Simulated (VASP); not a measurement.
# Mg₆B₁₁: nudged elastic band

Mg₆B₁₁, defect, 17 atoms in the cell. PBE, nudged elastic band; PAW potentials Mg, B (PBE set).

Path: a B atom hops into a neighbouring B vacancy; Moving images: 3; Length of the hop (Å): 1.781.

## Input

INCAR.step1:
```
SYSTEM = Mg6B11
PREC = Normal
ENCUT = 350
EDIFF = 1E-6
ISMEAR = 1
SIGMA = 0.1
LREAL = .FALSE.
LASPH = .TRUE.
NELM = 100
ALGO = Normal
LWAVE = .FALSE.
LCHARG = .FALSE.
IBRION = 2
NSW = 100
ISIF = 2
EDIFFG = -0.02
POTIM = 0.5
KPAR = 6
```

INCAR.step3, as INCAR.step1 but for:
```
- IBRION = 2
- ISIF = 2
- EDIFFG = -0.02
- POTIM = 0.5
- KPAR = 6
+ IBRION = 1
+ POTIM = 0.3
+ EDIFFG = -0.05
+ SPRING = -5
+ IMAGES = 3
+ KPAR = 2
```

KPOINTS:
```
k-points
0
Gamma
  4 3 6
```

00/POSCAR:
```
Mg6B11
1.0
    6.1700000000      0.0000000000      0.0000000000
   -4.6275000000      8.0150651121      0.0000000000
    0.0000000000      0.0000000000      3.5230000000
Mg B
6 11
Direct
    0.0029026452      0.0002107444      0.0000000000
    0.0054921377      0.3412061693      0.0000000000
    0.9957509956      0.6618993717      0.0000000000
    0.4984948930      0.0004162677      0.0000000000
    0.4975465211      0.3303625979      0.0000000000
    0.5015062932      0.6676675107      0.0000000000
    0.3367291873      0.4466008477      0.5000000000
    0.3381656860      0.7826853834      0.5000000000
    0.8292049619      0.1055324012      0.5000000000
    0.8299916445      0.4440303541      0.5000000000
    0.8349763611      0.7807501843      0.5000000000
    0.1461000285      0.2356938574      0.5000000000
    0.1647129591      0.5555897453      0.5000000000
    0.1469390593      0.8620101293      0.5000000000
    0.7061134327      0.2340834100      0.5000000000
    0.6663809129      0.5540731495      0.5000000000
    0.6656589476      0.8860767650      0.5000000000
```

01/POSCAR:
```
Mg6B11
1.0
    6.1700000000      0.0000000000      0.0000000000
   -4.6275000000      8.0150651121      0.0000000000
    0.0000000000      0.0000000000      3.5230000000
Mg B
6 11
Direct
   -0.0050020703     -0.0031840631     -0.0006140835
    0.0026253418      0.3404402005      0.0015286884
    0.9951752601      0.6647967473      0.0001346128
    0.4943151327      0.0006285609      0.0015866014
    0.5027556840      0.3359897219     -0.0006576743
    0.4992004200      0.6701059966      0.0008185605
    0.3415647186      0.4587431368      0.5008379436
    0.3353812895      0.7833469657      0.5001384154
    0.8224260698      0.1074941720      0.4997751823
    0.8275715579      0.4454101568      0.4993079648
    0.8315009358      0.7816485756      0.4993541429
    0.1925281080      0.2013383972      0.4992902581
    0.1603305543      0.5560832641      0.5001333458
    0.1479681676      0.8686537481      0.5001343457
    0.6880963501      0.2321230959      0.4993185576
    0.6662048692      0.5564479842      0.4993961408
    0.6640242778      0.8888222284      0.4994110456
```

02/POSCAR:
```
Mg6B11
1.0
    6.1700000000      0.0000000000      0.0000000000
   -4.6275000000      8.0150651121      0.0000000000
    0.0000000000      0.0000000000      3.5230000000
Mg B
6 11
Direct
   -0.0136656845     -0.0024451423      0.0007032580
   -0.0009733768      0.3396335458     -0.0017947862
    0.9938100862      0.6674706945     -0.0005070603
    0.4911704497      0.0002365065     -0.0017951745
    0.5038629137      0.3423129729      0.0007082035
    0.4963867903      0.6723975265     -0.0005083399
    0.3420829956      0.4653220710      0.4994981933
    0.3326157246      0.7835278395      0.4997959122
    0.8152340571      0.1085806669      0.5006884828
    0.8271614788      0.4480020455      0.5006508319
    0.8271601926      0.7822399377      0.5006298337
    0.2450883827      0.1699381637      0.5007096088
    0.1575813385      0.5563413862      0.4997907782
    0.1481144504      0.8745474988      0.4994972283
    0.6749645590      0.2312880397      0.5006828537
    0.6630372846      0.5576288896      0.5006164840
    0.6630350243      0.8918662463      0.5006517540
```

03/POSCAR:
```
Mg6B11
1.0
    6.1700000000      0.0000000000      0.0000000000
   -4.6275000000      8.0150651121      0.0000000000
    0.0000000000      0.0000000000      3.5230000000
Mg B
6 11
Direct
   -0.0125209899      0.0038560286     -0.0004145314
   -0.0041239084      0.3392194909     -0.0013906995
    0.9909415535      0.6697429705      0.0006850017
    0.4876231220     -0.0004940381      0.0018667464
    0.4951209766      0.3430938155     -0.0003199096
    0.4950737644      0.6750957856     -0.0000360946
    0.3422263167      0.4712023922      0.4999212056
    0.3298540546      0.7837764115      0.4999558228
    0.8021894856      0.1078036836      0.4988193939
    0.8261763326      0.4510230630      0.4997224817
    0.8239698994      0.7834114684      0.4996675718
    0.2976765712      0.1385234036      0.4996112165
    0.1548119428      0.5565110222      0.4999613715
    0.1486080801      0.8811224916      0.5006850382
    0.6677096203      0.2323079002      0.5018661570
    0.6587014016      0.5582206826      0.4996853737
    0.6626284435      0.8944723171      0.4996078577
```

04/POSCAR:
```
Mg6B11
1.0
    6.1700000000      0.0000000000      0.0000000000
   -4.6275000000      8.0150651121      0.0000000000
    0.0000000000      0.0000000000      3.5230000000
Mg B
6 11
Direct
   -0.0073504430      0.0095066845      0.0000000000
   -0.0082988180      0.3394530125      0.0000000000
    0.9886897864      0.6722017703      0.0000000000
    0.4847039410     -0.0013368870      0.0000000000
    0.4872934336      0.3396585364      0.0000000000
    0.4944450830      0.6779699072      0.0000000000
    0.3432570193      0.4778591494      0.5000000000
    0.3254831205      0.7842795378      0.5000000000
    0.7840826482      0.1057858736      0.5000000000
    0.8245371315      0.4537925151      0.5000000000
    0.8238151663      0.7857961326      0.5000000000
    0.3440960479      0.1041754244      0.5000000000
    0.1520303938      0.5571838978      0.5000000000
    0.1534668921      0.8932684343      0.5000000000
    0.6609911141      0.2343368790      0.5000000000
    0.6552197144      0.5591190947      0.5000000000
    0.6602044356      0.8958389262      0.5000000000
```

POSCAR.step1:
```
Mg6B11
1.0
    6.1700000000      0.0000000000      0.0000000000
   -4.6275000000      8.0150651121      0.0000000000
    0.0000000000      0.0000000000      3.5230000000
Mg B
6 11
Direct
    0.0000000000      0.0000000000      0.0000000000
    0.0000000000      0.3333333333      0.0000000000
    0.0000000000      0.6666666667      0.0000000000
    0.5000000000      0.0000000000      0.0000000000
    0.5000000000      0.3333333333      0.0000000000
    0.5000000000      0.6666666667      0.0000000000
    0.3333333334      0.4444444444      0.5000000000
    0.3333333334      0.7777777778      0.5000000000
    0.8333333334      0.1111111111      0.5000000000
    0.8333333334      0.4444444444      0.5000000000
    0.8333333334      0.7777777778      0.5000000000
    0.1666666667      0.2222222222      0.5000000000
    0.1666666667      0.5555555556      0.5000000000
    0.1666666666      0.8888888889      0.5000000000
    0.6666666666      0.2222222222      0.5000000000
    0.6666666666      0.5555555556      0.5000000000
    0.6666666666      0.8888888889      0.5000000000
```

POSCAR.step2:
```
Mg6B11
1.0
    6.1700000000      0.0000000000      0.0000000000
   -4.6275000000      8.0150651121      0.0000000000
    0.0000000000      0.0000000000      3.5230000000
Mg B
6 11
Direct
    0.0000000000      0.0000000000      0.0000000000
    0.0000000000      0.3333333333      0.0000000000
    0.0000000000      0.6666666667      0.0000000000
    0.5000000000      0.0000000000      0.0000000000
    0.5000000000      0.3333333333      0.0000000000
    0.5000000000      0.6666666667      0.0000000000
    0.3333333334      0.4444444444      0.5000000000
    0.3333333334      0.7777777778      0.5000000000
    0.8333333334      0.1111111111      0.5000000000
    0.8333333334      0.4444444444      0.5000000000
    0.8333333334      0.7777777778      0.5000000000
    0.3333333334      0.1111111111      0.5000000000
    0.1666666667      0.5555555556      0.5000000000
    0.1666666666      0.8888888889      0.5000000000
    0.6666666666      0.2222222222      0.5000000000
    0.6666666666      0.5555555556      0.5000000000
    0.6666666666      0.8888888889      0.5000000000
```

Commands (each step's output is kept before the next begins):
```
cat potpaw_PBE.64/Mg/POTCAR potpaw_PBE.64/B/POTCAR > POTCAR
cp INCAR.step1 INCAR
cp POSCAR.step1 POSCAR
mpirun -np 6 vasp_std > vasp.out
cp POSCAR.step2 POSCAR
mpirun -np 6 vasp_std > vasp.out
# 00 and 04 hold the relaxed ends; the images between are interpolated (pair-distance (IDPP))
cp INCAR.step3 INCAR
mpirun -np 6 vasp_std > vasp.out
```

## Result

- Barrier (eV): 1.849
- Barrier of the reverse step (eV): 1.849
- Energy of the second end over the first (eV): 0.000
- Top of the path (share of its length): 0.50
- Length of the path (Å): 2.73
- Steps of the band: 13
- Ionic steps, all stages: 39
- Electronic steps, all stages: 410

Energy along the relaxed band:

| Image | Distance along the path (Å) | Energy above the first end (eV) | Slope along the path (eV/Å) | Largest force across the path (eV/Å) |
|---|---|---|---|---|
| 0 | 0.000 | 0.000 | relaxed end |  |
| 1 | 0.685 | 0.771 | 2.170 | 0.045 |
| 2 | 1.364 | 1.849 | 0.000 | 0.038 |
| 3 | 2.042 | 0.771 | -2.170 | 0.045 |
| 4 | 2.727 | 0.000 | relaxed end |  |

The cell is MgB2 (18 atoms) with one B atom missing.

The two ends have the same energy within 0.01 eV.

Limits: the cell holds 17 atoms, so the vacancy or interstitial meets its own images and the barrier isn't that of a lone defect.

VASP 6.6.1 took 264 s on 6 cores (AMD EPYC 9R45 (Zen 5)), a shared host.
